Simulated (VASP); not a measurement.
Energy against volume of K₂S (antifluorite). All values below come from RPBE GGA, VASP's PBE PAW potentials (set 64) (plane waves; VASP). Settings: 520 eV cut-off, 5×5×5 Γ-centred mesh, Gaussian smearing of 0.050 eV, potentials K_sv S.

```csv
V (Å³/atom),E (eV/atom)
35.890,-2.94918
37.000,-2.95102
38.110,-2.94957
39.220,-2.94534
```

Task: Fit these four points and predict the energy of the run at 34.780 Å³/atom.

Result: A cubic in V^(−2/3), the third-order Birch-Murnaghan form, passes through the four points with V0 = 37.03 Å³/atom and B0 = 16 GPa, and gives -2.9434 eV/atom there. The run gave -2.9435 eV/atom, -0.1 meV/atom from the fit; all five points give B0 = 16 GPa.

The compound is K2S in the antifluorite structure. It was relaxed first, which changed the volume by +9 %.
